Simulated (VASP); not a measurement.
Calculation: PBE GGA with spin-orbit coupling, VASP's PBE PAW potentials (set 64) (plane waves; VASP).

VASP ran on this input.

KPOINTS:
```
Automatic mesh
0
Gamma
7 7 4
0 0 0
```

INCAR:
```
ALGO  =  Normal
EDIFF  =  1E-6
ENCUT  =  300
GGA  =  PE
GGA_COMPAT  =  .FALSE.
ISIF  =  2
ISMEAR  =  0
LASPH  =  .TRUE.
LCHARG  =  .FALSE.
LMAXMIX  =  4
LNONCOLLINEAR  =  .TRUE.
LORBIT  =  11
LREAL  =  .FALSE.
LSORBIT  =  .TRUE.
LWAVE  =  .FALSE.
MAGMOM  =  9*0.0
NELM  =  100
PREC  =  Accurate
SIGMA  =  0.01
SYSTEM  =  SnSe2
```

POSCAR:
```
SnSe2
1
    3.8257640000     0.0000000000     0.0000000000
   -1.9128820000     3.3132090000     0.0000000000
    0.0000000000     0.0000000000     6.4586390000
Sn Se
1 2
Direct
  0.0000000000   0.0000000000   0.0000000000
  0.6666670000   0.3333330000   0.7571000000
  0.3333330000   0.6666670000   0.2429000000
```

POTCAR, in this order: Sn_d Se (PBE.64 set). Program: vasp_ncl.

Output of the run:

### OUTCAR
```
 ion  position               nearest neighbor table
   1  0.000  0.000  0.000-   2 2.71   3 2.71   2 2.71   3 2.71   2 2.71   3 2.71
   2  0.667  0.333  0.757-   1 2.71   1 2.71   1 2.71
   3  0.333  0.667  0.243-   1 2.71   1 2.71   1 2.71
  LATTYP: Found a hexagonal cell.
 ALAT       =     3.8257640000
 C/A-ratio  =     1.6881958741
 Subroutine PRICEL returns:
 Original cell was already a primitive cell.
 Subroutine GETGRP returns: Found 12 space group operations
The static configuration has the point symmetry D_3d.
The dynamic configuration has the point symmetry D_3d.
The overall configuration has the point symmetry D_3d.
 Subroutine INISYM returns: Found 12 space group operations
 Subroutine IBZKPT returns following result:
 Found     28 irreducible k-points:

 Following reciprocal coordinates:
            Coordinates               Weight
  0.000000  0.000000  0.000000      1.000000
  0.142857  0.000000  0.000000      6.000000
  0.285714  0.000000  0.000000      6.000000
  0.428571  0.000000  0.000000      6.000000
  0.142857  0.142857  0.000000      6.000000
  0.285714  0.142857  0.000000     12.000000
...
```

OSZICAR:
```
       N       E                     dE             d eps       ncg     rms          rms(c)
DAV:   1     0.195451259377E+03    0.19545E+03   -0.88301E+03  1922   0.121E+03
DAV:   2     0.144024652122E+02   -0.18105E+03   -0.17525E+03  2078   0.337E+02
DAV:   3    -0.110967439314E+02   -0.25499E+02   -0.24780E+02  2300   0.135E+02
DAV:   4    -0.121598806658E+02   -0.10631E+01   -0.10559E+01  2244   0.304E+01
DAV:   5    -0.121883634937E+02   -0.28483E-01   -0.28439E-01  2832   0.473E+00    0.504E+00
DAV:   6    -0.119385962058E+02    0.24977E+00   -0.38760E-01  2648   0.837E+00    0.326E+00
DAV:   7    -0.119204710328E+02    0.18125E-01   -0.15911E-01  2338   0.273E+00    0.121E+00
DAV:   8    -0.119202776643E+02    0.19337E-03   -0.83386E-03  2514   0.955E-01    0.605E-01
DAV:   9    -0.119205972144E+02   -0.31955E-03   -0.15019E-03  2304   0.371E-01    0.152E-01
DAV:  10    -0.119207910207E+02   -0.19381E-03   -0.31739E-04  2396   0.199E-01    0.513E-02
DAV:  11    -0.119208167680E+02   -0.25747E-04   -0.87238E-05  2320   0.660E-02    0.178E-02
DAV:  12    -0.119208319625E+02   -0.15194E-04   -0.21432E-05  1840   0.311E-02    0.762E-03
DAV:  13    -0.119208326533E+02   -0.69080E-06   -0.14834E-06  2068   0.971E-03
   1 F= -.11920833E+02 E0= -.11920833E+02  d E =-.334917E-16  mag=    -0.0000    -0.0000    -0.0000
```

OUTCAR:
```
------------------------ aborting loop because EDIFF is reached ----------------------------------------
  FORCE on cell =-STRESS in cart. coord.  units (eV):
  Direction    XX          YY          ZZ          XY          YZ          ZX
  --------------------------------------------------------------------------------------
  Total        1.3539348      1.3539350      1.4197332      0.0000000      0.0000000     -0.0000000
  in kB       26.4972208     26.4972238     27.7849295      0.0000000      0.0000000     -0.0000000
  external PRESSURE =      26.9264580 kB  Pullay stress =       0.0000000 kB
  volume of cell :       81.87
      direct lattice vectors                 reciprocal lattice vectors
     3.825764000  0.000000000  0.000000000     0.261385700  0.150911096  0.000000000
    -1.912882000  3.313209000  0.000000000     0.000000000  0.301822191  0.000000000
     0.000000000  0.000000000  6.458639000     0.000000000  0.000000000  0.154831382
 POSITION                                       TOTAL-FORCE (eV/Angst)
 -----------------------------------------------------------------------------------
      0.00000      0.00000      0.00000         0.000000      0.000000     -0.000000
      1.91288      1.10440      4.88984         0.000000     -0.000000     -0.379489
     -0.00000      2.20881      1.56880        -0.000000      0.000000      0.379489
 -----------------------------------------------------------------------------------
    total drift:                               -0.000000     -0.000000      0.000000
  FREE ENERGIE OF THE ION-ELECTRON SYSTEM (eV)
  ---------------------------------------------------
  free  energy   TOTEN  =       -11.9208326533 eV

  energy  without entropy=      -11.9208326533  energy(sigma->0) =      -11.92083265

 total charge

# of ion       s       p       d       tot
------------------------------------------
    1        1.057   1.027  10.095  12.180
    2        1.484   2.314   0.027   3.824
    3        1.484   2.314   0.027   3.824
--------------------------------------------------
tot          4.025   5.654  10.149  19.828

 magnetization (x)

# of ion       s       p       d       tot
------------------------------------------
    1        0.000  -0.000   0.000  -0.000
    2       -0.000   0.000   0.000  -0.000
    3       -0.000  -0.000   0.000  -0.000
--------------------------------------------------
tot         -0.000  -0.000   0.000  -0.000

 magnetization (y)

# of ion       s       p       d       tot
------------------------------------------
    1        0.000   0.000   0.000   0.000
    2        0.000  -0.000   0.000  -0.000
    3        0.000  -0.000   0.000  -0.000
--------------------------------------------------
tot          0.000  -0.000   0.000  -0.000

 magnetization (z)

# of ion       s       p       d       tot
------------------------------------------
    1       -0.000   0.000   0.000  -0.000
    2        0.000   0.000   0.000   0.000
    3        0.000   0.000   0.000   0.000
--------------------------------------------------
tot         -0.000   0.000   0.000  -0.000

 Ion:    1  E_soc:     -0.0898310

 Ion:    2  E_soc:     -0.0454949

 Ion:    3  E_soc:     -0.0454949
```
(Selected blocks of OUTCAR.)

At this cut-off the stress carries a Pulay error, which pulls relaxed volumes low.

The structure comes from a computed database's SnSe2 entry (layered, P-3m1), with its cell scaled on purpose, so the pressure and forces aren't those of the entry's own cell; how it stands against other phases isn't given here. The cell was not relaxed at this level. The run is one of a series of settings (GGA_COMPAT = .FALSE., LNONCOLLINEAR = .TRUE., LSORBIT = .TRUE., MAGMOM = 0.0 0.0 0.0 0.0 0.0 0.0 0.0 0.0 0.0, program vasp_ncl against the base run), some of them coarse on purpose.
